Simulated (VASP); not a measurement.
# InBiCl2 in VASP: notebook

The runs below take InBiCl2 through single point, with PBE.

Everything below comes from runs of VASP 6.6.1. Logs are shortened: lines on timing, memory, paths and dates and some standing lists are left out, and cuts for length are marked.

### Step 1. The slab as given

The cell holds a slab with vacuum, 4 atoms: a = 5.146 Å, b = 5.146 Å, c = 18.540 Å, α = 90.00°, β = 90.00°, γ = 120.00°.

The cell was built by a generator and needn't be a form met in nature.

### Step 2. Single point, PBE

INCAR reads:

```
SYSTEM = InBiCl2
ALGO     = Normal         ! electronic algorithm
EDIFF    = 1E-6           ! SCF threshold, eV
ENCUT    = 520            ! plane-wave cutoff, eV
GGA      = PE             ! functional
ISIF     = 2              ! what is computed and relaxed
ISMEAR   = -1             ! smearing method
LASPH    = .TRUE.         ! aspherical terms in the spheres
LCHARG   = .FALSE.        ! write CHGCAR
LREAL    = .FALSE.        ! projectors in reciprocal space
LWAVE    = .FALSE.        ! write WAVECAR
NBANDS   = 29             ! bands
NELM     = 100            ! most SCF steps
PREC     = Accurate       ! precision mode
SIGMA    = 0.05           ! smearing width, eV
```

KPOINTS reads:

```
k-points
0
G
  4 4 1
  0 0 0
```

POSCAR reads:

```
InBiCl2
1.0
    5.1456527570      0.0000000000      0.0000000000
   -2.5728263785      4.4562660066      0.0000000000
    0.0000000000      0.0000000000     18.5400000000
In Bi Cl
1 1 2
Direct
    0.3333333333      0.6666666667      0.5176651419
    0.6666666667      0.3333333333      0.4843118190
    0.3333333333      0.6666666667      0.6464496153
    0.6666666667      0.3333333333      0.3515734239
```

Potentials or basis: VASP PAW PBE potentials, release 64 (In_d, Bi_d, Cl).

Command:

```bash
$ cat potpaw_PBE.64/In_d/POTCAR potpaw_PBE.64/Bi_d/POTCAR potpaw_PBE.64/Cl/POTCAR > POTCAR
$ mpirun -np 1 vasp_std > vasp.out
```

OUTCAR:

```text
SYSTEM = InBiCl2
   EDIFF = 1E-6
   ENCUT = 520
   GGA = PE
   ISIF = 2
   ISMEAR = -1
   LASPH = .TRUE.
   LREAL = .FALSE.
   NELM = 100
   PREC = Accurate

 ion  position               nearest neighbor table
   1  0.333  0.667  0.518-   3 2.39   2 3.03   2 3.03   2 3.03
   2  0.667  0.333  0.484-   4 2.46   1 3.03   1 3.03   1 3.03
   3  0.333  0.667  0.646-   1 2.39
   4  0.667  0.333  0.352-   2 2.46

  LATTYP: Found a hexagonal cell.
 ALAT       =     5.1456527570
 C/A-ratio  =     3.6030414168

  Lattice vectors:

 A1 = (   5.1456527570,   0.0000000000,   0.0000000000)
 A2 = (  -2.5728263785,   4.4562660066,   0.0000000000)
 A3 = (   0.0000000000,   0.0000000000,  18.5400000000)

Analysis of symmetry for initial positions (statically):
=====================================================================
 Subroutine PRICEL returns:
 Original cell was already a primitive cell.

 Routine SETGRP: Setting up the symmetry group for a
 hexagonal supercell.

 Subroutine GETGRP returns: Found  6 space group operations
 (whereof  6 operations were pure point group operations)
 out of a pool of 24 trial point group operations.

The static configuration has the point symmetry C_3v.

Analysis of symmetry for dynamics (positions and initial velocities):
=====================================================================
 Subroutine PRICEL returns:
 Original cell was already a primitive cell.

 Routine SETGRP: Setting up the symmetry group for a
 hexagonal supercell.

 Subroutine GETGRP returns: Found  6 space group operations
 (whereof  6 operations were pure point group operations)
 out of a pool of 24 trial point group operations.

The dynamic configuration has the point symmetry C_3v.

 Subroutine INISYM returns: Found  6 space group operations
 (whereof  6 operations are pure point group operations),
 and found     1 'primitive' translations

----------------------------------------------------------------------------------------

                                     Primitive cell

  volume of cell :     425.1296

  direct lattice vectors                    reciprocal lattice vectors
     5.145652757  0.000000000  0.000000000     0.194338803  0.112201561  0.000000000
    -2.572826378  4.456266007  0.000000000     0.000000000  0.224403121  0.000000000
     0.000000000  0.000000000 18.540000000     0.000000000  0.000000000  0.053937433

  length of vectors
     5.145652757  5.145652757 18.540000000     0.224403121  0.224403121  0.053937433

  position of ions in fractional coordinates (direct lattice)
     0.333333333  0.666666667  0.517665142
     0.666666667  0.333333333  0.484311819
     0.333333333  0.666666667  0.646449615
     0.666666667  0.333333333  0.351573424

  ion indices of the primitive-cell ions
   primitive index   ion index
                 1           1
                 2           2
                 3           3
                 4           4

----------------------------------------------------------------------------------------

 KPOINTS: k-points

Automatic generation of k-mesh.
 Grid dimensions read from file:
 generate k-points for:    4    4    1

 Generating k-lattice:

  Cartesian coordinates                     Fractional coordinates (reciprocal lattice)
     0.048584701  0.028050390  0.000000000     0.250000000  0.000000000  0.000000000
     0.000000000  0.056100780  0.000000000     0.000000000  0.250000000  0.000000000
     0.000000000  0.000000000  0.053937433     0.000000000  0.000000000  1.000000000

  Length of vectors
     0.056100780  0.056100780  0.053937433

  Shift w.r.t. Gamma in fractional coordinates (k-lattice)
     0.000000000  0.000000000  0.000000000

 Subroutine IBZKPT returns following result:
 ===========================================

 Found      4 irreducible k-points:

 Following reciprocal coordinates:
            Coordinates               Weight
  0.000000  0.000000  0.000000      1.000000
  0.250000  0.000000  0.000000      6.000000
  0.500000  0.000000  0.000000      3.000000
  0.250000  0.250000  0.000000      6.000000
   k-points           NKPTS =      4   k-points in BZ     NKDIM =      4   number of bands    NBANDS=     29
   number of dos      NEDOS =    301   number of ions     NIONS =      4
   total plane-waves  NPLWV = 224000
   dimension x,y,z NGX =    40 NGY =   40 NGZ =  140
   dimension x,y,z NGXF=    80 NGYF=   80 NGZF=  280
   ions per type =               1   1   2
   NGX,Y,Z   is equivalent  to a cutoff of  12.92, 12.92, 12.55 a.u.
   NGXF,Y,Z  is equivalent  to a cutoff of  25.85, 25.85, 25.11 a.u.
 SYSTEM =  InBiCl2
   PREC   = accura    normal or accurate (medium, high low for compatibility)
   ISTART =      0    job   : 0-new  1-cont  2-samecut
   ICHARG =      2    charge: 1-file 2-atom 10-const
   ISPIN  =      1    spin polarized calculation?
   LNONCOLLINEAR =      F non collinear calculations
   LSORBIT =      F    spin-orbit coupling
   LASPH  =      T    aspherical Exc in radial PAW
   ENCUT  =  520.0 eV  38.22 Ry    6.18 a.u.   9.57  9.57 34.47*2*pi/ulx,y,z
   NELM   =    100;   NELMIN=  2; NELMDL= -5     # of ELM steps
   EDIFF  = 0.1E-05   stopping-criterion for ELM
   LREAL  =      F    real-space projection
   EDIFFG = 0.1E-04   stopping-criterion for IOM
   NSW    =      0    number of steps for IOM
   IBRION =     -1    ionic relax: 0-MD 1-quasi-New 2-CG
   NFREE  =      0    steps in history (QN), initial steepest desc. (CG)
   ISIF   =      2    stress and relaxation
   ISYM   =      2    0-nonsym 1-usesym 2-fastsym
   POTIM  = 0.5000    time-step for ionic-motion
   TEBEG  =    0.0;   TEEND  =   0.0 temperature during run
   PSTRESS=    0.0 pullay stress
   NELECT =      42.0000    total number of electrons
   NUPDOWN=      -1.0000    fix difference up-down
   EMIN   =  10.00;   EMAX   =-10.00  energy-range for DOS
   EFERMI =   0.00;   METHOD = LEGACY
   ISMEAR =    -1;   SIGMA  =   0.05  broadening in eV -4-tet -1-fermi 0-gaus
   EFERMI_NEDOS =   21; number of points for ismear=-14 and -15
   IALGO  =     38    algorithm
   IMIX   =      4    mixing-type and parameters
     AMIX     =   0.40;   BMIX     =  1.00
     AMIX_MAG =   1.60;   BMIX_MAG =  1.00
  volume/ion in A,a.u.               =     106.28       717.23
  Fermi-wavevector in a.u.,A,eV,Ry     =   0.756805  1.430155  7.792795  0.572754
  Thomas-Fermi vector in A             =   1.855009
   LORBIT       =      0    0 simple, 1 ext, 2 COOP (PROOUT), +10 PAW based schemes
   GGA     = PE    functional components
   LHFCALC =     F    Hartree Fock is set to
   AEXX    =    0.0000 exact exchange contribution
   IVDW    =     0    specifies the selected vdW correction
   LEPSILON=     F    determine dielectric tensor
   LRPA    =     F    only Hartree local field effects (RPA)
 non-spin polarized calculation
  energy-cutoff  :      520.00
  volume of cell :      425.13
 maximum number of plane-waves:     11517
 NGX is ok and might be reduce to    40
   NGX = 19   NGY = 19   NGZ = 69

 number of electron      41.9999998 magnetization

 Free energy of the ion-electron system (eV)
  ---------------------------------------------------
  ext. energy  EPLUGINS =         0.00000000
  ---------------------------------------------------
  free energy    TOTEN  =       -12.08088312 eV

  energy without entropy =      -12.07181711  energy(sigma->0) =      -12.07635012

 E-fermi :  -3.7871     XC(G=0):  -3.2451

 val. band max:       -3.7879340300   @ k =   0.0000   0.0000   0.0000
 cond. band min:      -2.5147241653   @ k =   0.2500   0.0000   0.0000
 fundamental gap:      1.2732098647
 Fermi energy:        -3.7870872145

 k-point     1 :       0.0000    0.0000    0.0000
  band No.  band energies     occupation
      1     -26.4527      2.00000
      2     -26.3494      2.00000
      3     -26.3494      2.00000
      4     -26.2661      2.00000
      5     -26.2661      2.00000
      6     -18.4342      2.00000
      7     -18.2937      2.00000
      8     -17.8639      2.00000
      9     -17.8639      2.00000
     10     -17.7624      2.00000
     11     -17.7624      2.00000
     12     -16.9897      2.00000
     13     -14.1338      2.00000
     14      -8.1257      2.00000
     15      -6.6546      2.00000
     16      -6.0424      2.00000
     17      -6.0424      2.00000
     18      -5.4011      2.00000
     19      -5.4011      2.00000
     20      -4.4377      2.00000
     21      -3.7879      1.00847
     22      -3.7879      1.00847
     23      -1.7997      0.00000
     24      -0.0082      0.00000
     25      -0.0082      0.00000
     26       1.4961      0.00000
     27       2.1224      0.00000
     28       2.5285      0.00000
     29       2.9417      0.00000

 k-point     2 :       0.2500    0.0000    0.0000
  band No.  band energies     occupation
      1     -26.4522      2.00000
      2     -26.3497      2.00000
      3     -26.3494      2.00000
      4     -26.2667      2.00000
      5     -26.2656      2.00000
      6     -18.4277      2.00000
      7     -18.3013      2.00000
      8     -17.8620      2.00000
      9     -17.8561      2.00000
     10     -17.7634      2.00000
     11     -17.7619      2.00000
     12     -16.9673      2.00000
     13     -13.9953      2.00000
     14      -8.4138      2.00000
     15      -7.0147      2.00000
     16      -6.2633      2.00000
     17      -6.1396      2.00000
     18      -5.5069      2.00000
     19      -5.4533      2.00000
     20      -5.1759      2.00000
     21      -4.1155      1.99719
     22      -2.5147      0.00000
     23      -1.5222      0.00000
     24       0.2162      0.00000
     25       1.1550      0.00000
     26       1.6188      0.00000
     27       2.2982      0.00000
     28       3.0009      0.00000
     29       3.3899      0.00000

 k-point     3 :       0.5000    0.0000    0.0000
  band No.  band energies     occupation
      1     -26.4518      2.00000
      2     -26.3500      2.00000
      3     -26.3494      2.00000
      4     -26.2673      2.00000
      5     -26.2651      2.00000
      6     -18.4206      2.00000
      7     -18.3096      2.00000
      8     -17.8600      2.00000
      9     -17.8482      2.00000
     10     -17.7644      2.00000
     11     -17.7612      2.00000
     12     -16.9453      2.00000
     13     -13.8356      2.00000
     14      -8.8608      2.00000
     15      -7.1922      2.00000
     16      -6.3873      2.00000
     17      -6.2455      2.00000
     18      -5.5840      2.00000
     19      -5.5028      2.00000
     20      -5.3710      2.00000
     21      -4.3376      1.99997
     22      -2.4073      0.00000
     23      -1.1743      0.00000
     24       0.8457      0.00000
     25       2.4055      0.00000
     26       2.5643      0.00000
     27       3.0310      0.00000
     28       3.6240      0.00000
     29       3.9554      0.00000

 k-point     4 :       0.2500    0.2500    0.0000
  band No.  band energies     occupation
      1     -26.4518      2.00000
      2     -26.3499      2.00000
      3     -26.3495      2.00000
      4     -26.2669      2.00000
      5     -26.2656      2.00000
      6     -18.4206      2.00000
      7     -18.3096      2.00000
      8     -17.8613      2.00000
      9     -17.8467      2.00000
     10     -17.7652      2.00000
     11     -17.7604      2.00000
     12     -16.9456      2.00000
     13     -13.8367      2.00000
     14      -8.8108      2.00000
     15      -7.1610      2.00000
     16      -6.4962      2.00000
     17      -6.2821      2.00000
     18      -5.6233      2.00000
     19      -5.4802      2.00000
     20      -5.3428      2.00000
     21      -4.6346      2.00000
     22      -1.3219      0.00000
     23      -0.9852      0.00000
     24       0.3591      0.00000
     25       1.1164      0.00000
     26       2.3399      0.00000
     27       3.1008      0.00000
     28       3.6861      0.00000
     29       3.7996      0.00000

------------------------ aborting loop because EDIFF is reached ----------------------------------------

  FORCE on cell =-STRESS in cart. coord.  units (eV):
  Direction    XX          YY          ZZ          XY          YZ          ZX
  --------------------------------------------------------------------------------------
  -------------------------------------------------------------------------------------
  Total       -0.1139226     -0.1139226     -0.0528467     -0.0000000      0.0000000      0.0000000
  in kB       -0.4293379     -0.4293379     -0.1991624     -0.0000000      0.0000000      0.0000000
  external PRESSURE =      -0.3526127 kB  Pullay stress =       0.0000000 kB

 VOLUME and BASIS-vectors are now :
 -----------------------------------------------------------------------------
  energy-cutoff  :      520.00
  volume of cell :      425.13
      direct lattice vectors                 reciprocal lattice vectors
     5.145652757  0.000000000  0.000000000     0.194338803  0.112201561  0.000000000
    -2.572826378  4.456266007  0.000000000     0.000000000  0.224403121  0.000000000
     0.000000000  0.000000000 18.540000000     0.000000000  0.000000000  0.053937433

 POSITION                                       TOTAL-FORCE (eV/Angst)
 -----------------------------------------------------------------------------------
     -0.00000      2.97084      9.59751         0.000000     -0.000000      0.010173
      2.57283      1.48542      8.97914         0.000000     -0.000000      0.003160
     -0.00000      2.97084     11.98518        -0.000000      0.000000     -0.006951
      2.57283      1.48542      6.51817        -0.000000      0.000000     -0.006382
 -----------------------------------------------------------------------------------
    total drift:                               -0.000000      0.000000      0.000885

  FREE ENERGIE OF THE ION-ELECTRON SYSTEM (eV)
  ---------------------------------------------------
  free  energy   TOTEN  =       -12.0808831212 eV

  energy  without entropy=      -12.0718171133  energy(sigma->0) =      -12.07635012
```

It took 51 s on 1 thread of Intel Xeon 6975P-C (Granite Rapids), shared host; peak memory 0.5 GiB.

Results:

```
Free energy            : -12.0809 eV
Largest force          : 0.010 eV/Å
Band gap on the k mesh : none (metal or under the smearing width)
```

Forces in eV/Å, atoms in the order of the input:
```
In   0.000  0.000  0.010
Bi   0.000  0.000  0.003
Cl   0.000  0.000 -0.007
Cl   0.000  0.000 -0.006
```

Caveat: spin-orbit coupling is left out, which moves the levels of the heavy elements.

### Step 3. Single point, PBE

This run uses another cell than the first one, of 106.87 Å³/atom, 1.006 times its volume.

INCAR reads:

```
  PREC = Accurate
  ENCUT = 520
  EDIFF = 1E-7
  ISMEAR = -1
  SIGMA = 0.05
  LREAL = False
  LASPH = True
  NELM = 100
  ALGO = Normal
  ISIF = 2
  LWAVE = False
  LCHARG = False
  GGA = PE
  NBANDS = 29
```

KPOINTS reads:

```
regular mesh
0
Gamma
  4 4 1
```

POSCAR reads:

```
InBiCl2
1.0
    5.1599780000      0.0000000000      0.0000000000
   -2.5799890000      4.4686720000      0.0000000000
    0.0000000000      0.0000000000     18.5400000000
In Bi Cl
1 1 2
Direct
    0.3333333300      0.6666666700      0.5169902900
    0.6666666700      0.3333333300      0.4846278300
    0.3333333300      0.6666666700      0.6485976300
    0.6666666700      0.3333333300      0.3497842500
```

Potentials or basis: VASP PAW PBE potentials, release 64 (In_d, Bi_d, Cl).

Command:

```bash
$ cat potpaw_PBE.64/In_d/POTCAR potpaw_PBE.64/Bi_d/POTCAR potpaw_PBE.64/Cl/POTCAR > POTCAR
$ mpirun -np 1 vasp_std > vasp.out
```

It took 66 s on 1 thread of Intel Xeon 6975P-C (Granite Rapids), shared host; peak memory 0.51 GiB.

The run converged. Its results:

```
Free energy            : -12.0585 eV
Largest force          : 0.513 eV/Å
Band gap on the k mesh : none (metal or under the smearing width)
```

Forces on the atoms (eV/Å):
```
In   0.000  0.000  0.471
Bi   0.000  0.000 -0.368
Cl   0.000  0.000 -0.513
Cl   0.000  0.000  0.410
```

Levels at points of the mesh, in eV from the Fermi level:
```tsv
k point	band 17	band 18	band 19	band 20	band 21	band 22	band 23	band 24	band 25	band 26
(0.00, 0.00, 0.00)	-2.09	-1.41	-1.41	-0.66	0.00	0.00	1.93	3.79	3.79	5.37
(0.50, 0.00, 0.00)	-2.30	-1.63	-1.52	-1.45	-0.52	1.37	2.54	4.57	6.18	6.37
```

Caveat: spin-orbit coupling is left out, which moves the levels of the heavy elements.
